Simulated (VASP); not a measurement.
The input files of a VASP run:

### KPOINTS
```
Automatic mesh
0
Gamma
16 16 12
0 0 0
```

### INCAR
```
SYSTEM = ZrB2
PREC = Accurate; ENCUT = 400; LREAL = .FALSE.
LASPH = .TRUE.
EDIFF = 1E-6; NELM = 100; ALGO = Normal
LMAXMIX = 4
ISMEAR = -1; SIGMA = 0.136
GGA = PE; GGA_COMPAT = .FALSE.
MAGMOM = 0.0 0.0 0.0 0.0 0.0 0.0 0.0 0.0 0.0
LSORBIT = .TRUE.; LNONCOLLINEAR = .TRUE.
ISIF = 2
LWAVE = .FALSE.; LCHARG = .FALSE.; LORBIT = 11
```

### POSCAR
```
ZrB2
1
    3.1675200000     0.0000000000     0.0000000000
   -1.5837600000     2.7431530000     0.0000000000
    0.0000000000     0.0000000000     3.5523900000
Zr B
1 2
Direct
  0.0000000000   0.0000000000   0.0000000000
  0.3333330000   0.6666670000   0.5000000000
  0.6666670000   0.3333330000   0.5000000000
```

POTCAR, in this order: Zr_sv B (PBE.64 set). Program: vasp_ncl.

Task: Write an equivalent input for the unnamed code.

Result: One equivalent input (not run):
Unnamed-code input:
```yaml
crystal:
  lattice:
    - [3.1675200, 0.0000000, 0.0000000]
    - [-1.5837600, 2.7431530, 0.0000000]
    - [0.0000000, 0.0000000, 3.5523900]
  atoms:
    - { symbol: Zr, position: [0.0000000, 0.0000000, 0.0000000] }
    - { symbol: B, position: [0.3333330, 0.6666670, 0.5000000] }
    - { symbol: B, position: [0.6666670, 0.3333330, 0.5000000] }
kpoints:
  mp_grid: { grid: [16, 16, 12] }
hamiltonian:
  xc: pbe
  pseudopotentials: { kind: paw }
magnetization: { noncollinear: true, spin_orbit: true }
scf:
  occupations: { method: fermi_dirac, width: 0.136 }
  max_iter: 100
output: { forces: true, stress: true, eigenvalues: true }
```
The two are equivalent in intent, not identical: each code has its own PAW files, so the cut-off isn't converted (ENCUT is set for VASP's; basis.ecutwfc is left out, and the unnamed code then takes the one that its files recommend); the unnamed code stops its SCF on the density residual and VASP on the energy change (EDIFF).

The structure comes from a computed database's ZrB2 entry; how it stands against other phases isn't given here. The cell was not relaxed at this level. The run is one of a series of settings (GGA_COMPAT = .FALSE., LNONCOLLINEAR = .TRUE., LSORBIT = .TRUE., MAGMOM = 0.0 0.0 0.0 0.0 0.0 0.0 0.0 0.0 0.0, program vasp_ncl against the base run), some of them coarse on purpose.
